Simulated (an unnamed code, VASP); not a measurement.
# BN in two plane-wave programs, part 2 of 2

Aim: how closely do two programs agree when they are given the same cell, functional and k mesh? The cell is taken from a series of runs on this material, whose earlier steps may have relaxed, scaled, displaced or heated it; both programs get it as it stands.

VASP 6.6.1 and the unnamed code.

So far: Set-up; VASP: relaxation of cell and atoms, r2SCAN, pair 1; the unnamed code: relaxation of cell and atoms, r2SCAN, pair 1; Differences; the unnamed code: relaxation of cell and atoms, r2SCAN, pair 2.

**6. VASP: relaxation of cell and atoms, r2SCAN, pair 2**

Level of this step: r2SCAN; plane waves and PAW (N, B) (VASP).

The same cell, functional, mesh and smearing now go to VASP, with its own data sets.

The input, INCAR:

```
SYSTEM = BN
PREC = Accurate
ENCUT = 660
EDIFF = 1E-07
NELM = 120
ISMEAR = -1
SIGMA = 0.02
LREAL = .FALSE.
ALGO = Normal
METAGGA = R2SCAN
LASPH = .TRUE.
NBANDS = 14
LORBIT = 11
LWAVE = .FALSE.
LCHARG = .FALSE.
ISIF = 3
IBRION = 2
NSW = 80
EDIFFG = -0.005
GGA_COMPAT = .FALSE.
NELMIN = 4
EFERMI = MIDGAP
LMIXTAU = .TRUE.
KPAR = 2
```

The input, POSCAR:

```
BN
1.0
    2.5500000000      0.0000000000      0.0000000000
   -1.2750000000      2.2083647800      0.0000000000
    0.0000000000      0.0000000000      4.2000000000
N B
2 2
Direct
    0.3333333300      0.6666666700      0.3750000000
    0.6666666700      0.3333333300      0.8750000000
    0.3333333300      0.6666666700      0.0000000000
    0.6666666700      0.3333333300      0.5000000000
```

The input, KPOINTS:

```
Automatic mesh
0
Gamma
13 13 7
0 0 0
```

PAW data sets: N and B (PBE family, release 64).

Started as:

```sh
mpirun -np 2 vasp_std
```

Numbers of over 12 decimals in the logs are rounded to 6 here.

Output:

```text
[banner, memory and clock lines left out]
running    2 mpi-ranks, on    1 nodes
[...]
[... a notice as in an earlier step ...]

 LDA part: xc-table for (None), standard interpolation
 POSCAR, INCAR and KPOINTS ok, starting setup
[...]
entering main loop
       N       E                     dE             d eps       ncg     rms          rms(c)
DAV:   1     0.550066138656E+02    0.55007E+02   -0.10075E+04  2352   0.139E+03
DAV:   2    -0.411469773819E+02   -0.96154E+02   -0.88947E+02  3154   0.322E+02
DAV:   3    -0.447538810230E+02   -0.36069E+01   -0.35866E+01  3324   0.598E+01
DAV:   4    -0.447749699836E+02   -0.21089E-01   -0.21083E-01  2496   0.496E+00
[...]
DAV:  21    -0.382719660476E+02    0.11500E-06   -0.15097E-09  1278   0.552E-04    0.313E-05
DAV:  22    -0.382719661551E+02   -0.10752E-06   -0.21657E-10  1248   0.157E-04    0.804E-06
DAV:  23    -0.382719661208E+02    0.34314E-07   -0.41424E-11  1230   0.673E-05
   1 F= -.38271966E+02 E0= -.38271966E+02  d E =-.382720E+02
[... from here on, the cycles between the ionic steps are left out ...]
   2 F= -.38272293E+02 E0= -.38272293E+02  d E =-.327152E-03
   3 F= -.38272908E+02 E0= -.38272908E+02  d E =-.941622E-03
   4 F= -.38272908E+02 E0= -.38272908E+02  d E =-.941862E-03
   5 F= -.38272908E+02 E0= -.38272908E+02  d E =-.242337E-06
   6 F= -.38272914E+02 E0= -.38272914E+02  d E =-.564831E-05
[...]
reached required accuracy - stopping structural energy minimisation
```

Hardware: 2 MPI ranks of Intel Xeon Platinum 8375C at 2.90GHz (Ice Lake), shared host.

OUTCAR, selected parts (step 6):

```text
  Total       -0.0007685     -0.0007685      0.0022042      0.0000000      0.0000000      0.0000000
  in kB       -0.0520528     -0.0520528      0.1492961      0.0000000      0.0000000      0.0000000
  external PRESSURE =       0.0150635 kB  Pullay stress =       0.0000000 kB

 POSITION                                       TOTAL-FORCE (eV/Angst)
 -----------------------------------------------------------------------------------
     -0.00000      1.47025      1.57860         0.000000     -0.000000     -0.000216
      1.27327      0.73512      3.68455        -0.000000      0.000000     -0.000216
     -0.00000      1.47025      0.00086        -0.000000     -0.000000      0.000216
      1.27327      0.73512      2.10680         0.000000      0.000000      0.000216
 -----------------------------------------------------------------------------------
    total drift:                                0.000001     -0.000000      0.000633

  FREE ENERGIE OF THE ION-ELECTRON SYSTEM (eV)
  ---------------------------------------------------
  free  energy   TOTEN  =       -38.2729136310 eV

  energy  without entropy=      -38.2729136310  energy(sigma->0) =      -38.27291363

[... 1 part as in an earlier step ...]

[... 3 further parts left out ...]
[key lines of the parts left out:]
E-fermi :  10.3094
```

**7. Differences**

The two programs side by side:

```csv
quantity,unnamed code,VASP,difference
volume (Å³),23.56,23.65,-0.38 %
"edge a after relaxation, in the typed setting (Å)",2.543,2.546,-0.13 %
"edge c after relaxation, in the typed setting (Å)",4.207,4.212,-0.12 %
```

**8. The unnamed code: relaxation of cell and atoms, r2SCAN, pair 3**

The relaxed volume is the usual yardstick between codes: in a stiff, nearly cubic crystal its relative difference is about their pressure difference at one cell divided by the bulk modulus. This pair takes another cell of the material, with 8 atoms against 4 for the pair before.

The cell is taken from a series of runs on this material, whose earlier steps may have relaxed, scaled, displaced or heated it; both programs get it as it stands.

The input, input.yaml:

```yaml
crystal:
  lattice:
    - [2.55, 0.0, 0.0]
    - [-1.275, 2.20836478, 0.0]
    - [0.0, 0.0, 8.4]
  atoms:
    - { symbol: "N", position: [0.66666667, 0.33333333, 0.1875] }
    - { symbol: "N", position: [0.0, 0.0, 0.4375] }
    - { symbol: "N", position: [0.33333333, 0.66666667, 0.6875] }
    - { symbol: "N", position: [0.0, 0.0, 0.9375] }
    - { symbol: B, position: [0.66666667, 0.33333333, 0.0] }
    - { symbol: B, position: [0.0, 0.0, 0.25] }
    - { symbol: B, position: [0.33333333, 0.66666667, 0.5] }
    - { symbol: B, position: [0.0, 0.0, 0.75] }
kpoints:
  mp_grid: { grid: [13, 13, 4] }
scf:
  occupations: { method: fermi_dirac, width: 0.02 }
hamiltonian:
  xc: r2scan
  pseudopotentials: { kind: paw, paw: { folder: soft_1 } }
basis:
  ecutwfc: 600
output:
  forces: true
  stress: true
  write_density: true
  write_potential: true
  elf: true
  volumetric_format: npy
relax:
  f_tol: 0.005
  max_steps: 70
  cell: { stress_tol: 0.02, p_target: 0 }
```

Started as:

```sh
dft run input.yaml --threads 4 --pin off --max-ram 10240MiB --backend cpu --events-out ev --progress --plain --runs-dir out
```

Output:

```text
[...]
Crystal: 8 atoms, lattice volume = 47.303 Å³
Basis set: ecut = 600 eV, 1569 PW (Γ), exchange–correlation on 96×96×288 points (64 copies of the dense FFT grid, shifted against one another)
Bands: 24, of which v1, the nominal top of the filled ones, is band 16 counted from 1 (15 counted from 0)
Symmetry: 12 space group operations
[...]
- [-1.273671, 2.206063, 0]
    - [0, 0, 8.373071]
  atoms:
    - { symbol: N, position: [0.666667, 0.333333, 0.187934] }
    - { symbol: N, position: [0, 0, 0.436990] }
    - { symbol: N, position: [0.333333, 0.666667, 0.687934] }
    - { symbol: N, position: [0, 0, 0.936990] }
    - { symbol: B, position: [0.666667, 0.333333, -0.000316154] }
    - { symbol: B, position: [0, 0, 0.250392] }
    - { symbol: B, position: [0.333333, 0.666667, 0.499684] }
    - { symbol: B, position: [0, 0, 0.750392] }
[key lines of the parts left out:]
SCF converged after 5 iterations
Free energy (F): -2175.979940 eV
Fermi energy:    14.194178 eV
P = ⅓ Tr σ = -0.0063 GPa (-0.063 kbar)
```

Together with a second run for the bands and any earlier pass of the relaxation (not shown), it took 31 s on 4 threads of Arm Neoverse V1, shared host.

**9. VASP: relaxation of cell and atoms, r2SCAN, pair 3**

The same cell, functional, mesh and smearing now go to VASP, with its own data sets.

Changes to INCAR since step 6:

```diff
@@ -11,3 +11,3 @@
 LASPH = .TRUE.
-NBANDS = 14
+NBANDS = 24
 LORBIT = 11
```

The input, POSCAR:

```
BN
1.0
    2.5500000000      0.0000000000      0.0000000000
   -1.2750000000      2.2083647800      0.0000000000
    0.0000000000      0.0000000000      8.4000000000
N B
4 4
Direct
    0.6666666700      0.3333333300      0.1875000000
    0.0000000000      0.0000000000      0.4375000000
    0.3333333300      0.6666666700      0.6875000000
    0.0000000000      0.0000000000      0.9375000000
    0.6666666700      0.3333333300      0.0000000000
    0.0000000000      0.0000000000      0.2500000000
    0.3333333300      0.6666666700      0.5000000000
    0.0000000000      0.0000000000      0.7500000000
```

The input, KPOINTS:

```
Automatic mesh
0
Gamma
13 13 4
0 0 0
```

Started as:

```sh
mpirun -np 2 vasp_std
```

Output:

```text
[banner, memory and clock lines left out]
running    2 mpi-ranks, on    1 nodes
[...]
[... a notice as in an earlier step ...]

 LDA part: xc-table for (None), standard interpolation
 POSCAR, INCAR and KPOINTS ok, starting setup
[...]
entering main loop
       N       E                     dE             d eps       ncg     rms          rms(c)
DAV:   1     0.126948580452E+03    0.12695E+03   -0.19765E+04  3024   0.161E+03
DAV:   2    -0.821407936555E+02   -0.20909E+03   -0.19792E+03  4128   0.372E+02
DAV:   3    -0.895505746735E+02   -0.74098E+01   -0.73750E+01  4032   0.655E+01
DAV:   4    -0.896134298294E+02   -0.62855E-01   -0.62781E-01  4008   0.671E+00
[...]
DAV:  22    -0.766317597469E+02   -0.43025E-06   -0.62488E-09  2200   0.732E-04    0.135E-04
DAV:  23    -0.766317596233E+02    0.12353E-06   -0.19972E-09  2072   0.421E-04    0.319E-05
DAV:  24    -0.766317596695E+02   -0.46144E-07   -0.38646E-10  1952   0.142E-04
   1 F= -.76631760E+02 E0= -.76631760E+02  d E =-.766318E+02
[... from here on, the cycles between the ionic steps are left out ...]
   2 F= -.76631046E+02 E0= -.76631046E+02  d E =0.713999E-03
   3 F= -.76634463E+02 E0= -.76634463E+02  d E =-.270296E-02
   4 F= -.76634447E+02 E0= -.76634447E+02  d E =0.158214E-04
   5 F= -.76634508E+02 E0= -.76634508E+02  d E =-.453241E-04
[...]
reached required accuracy - stopping structural energy minimisation
```

OUTCAR, selected parts (step 9):

```text
  Total        0.0121382      0.0121382     -0.0181150      0.0000000      0.0000000      0.0000000
  in kB        0.4117562      0.4117562     -0.6145039      0.0000000      0.0000000      0.0000000
  external PRESSURE =       0.0696695 kB  Pullay stress =       0.0000000 kB

 POSITION                                       TOTAL-FORCE (eV/Angst)
 -----------------------------------------------------------------------------------
      1.27522      0.73625      1.57563         0.000000      0.000000      0.001544
      0.00000      0.00000      3.66379        -0.000000      0.000000     -0.000400
     -0.00000      1.47250      5.76772        -0.000000      0.000000      0.001544
      0.00000      0.00000      7.85588        -0.000000     -0.000000     -0.000400
      1.27522      0.73625      8.38152         0.000000     -0.000000      0.003270
      0.00000      0.00000      2.09938        -0.000000      0.000000     -0.004415
     -0.00000      1.47250      4.18943        -0.000000      0.000000      0.003270
      0.00000      0.00000      6.29147         0.000000     -0.000000     -0.004415
 -----------------------------------------------------------------------------------
    total drift:                               -0.000000     -0.000000      0.001154

  FREE ENERGIE OF THE ION-ELECTRON SYSTEM (eV)
  ---------------------------------------------------
  free  energy   TOTEN  =       -76.6345079533 eV

  energy  without entropy=      -76.6345079533  energy(sigma->0) =      -76.63450795

[... 1 part as in an earlier step ...]

[... 3 further parts left out ...]
[key lines of the parts left out:]
E-fermi :  10.3778
```

**10. Comparison**

Compared:

```csv
quantity,unnamed code,VASP,difference
volume (Å³),47.05,47.23,-0.38 %
"edge a after relaxation, in the typed setting (Å)",2.547,2.550,-0.12 %
"edge c after relaxation, in the typed setting (Å)",8.373,8.384,-0.13 %
```

**11. Summary of results**

```json
{"difference in volume (relaxation of cell and atoms, r2SCAN, pair 1)": "-0.38 %", "difference in volume (relaxation of cell and atoms, r2SCAN, pair 2)": "-0.38 %", "difference in volume (relaxation of cell and atoms, r2SCAN, pair 3)": "-0.38 %"}
```

In words: The difference in volume is -0.38 % (relaxation of cell and atoms, r2SCAN, pair 2), within the 1.2 % picked in this series as the mark of a large difference, as far as the stopping tolerances let one tell. Such differences can come from data sets, numerical settings and the points named under the comparisons, not from the functional's error against experiment.

[Lines on the potential files, build, host, timing and source positions are cut from VASP's logs without a mark.]

[Logs are printed without paths, hosts, clocks, repeated set-up lines and the standing remarks that a program may print on its own settings, such as how far it seeks lower states.]

[Hosts, paths, dates, database ids (printed as entryN), source tags and the programs' standing remarks are cut or masked in the printed files.]

[VASP runs that did not converge can be left out without a line of their own.]
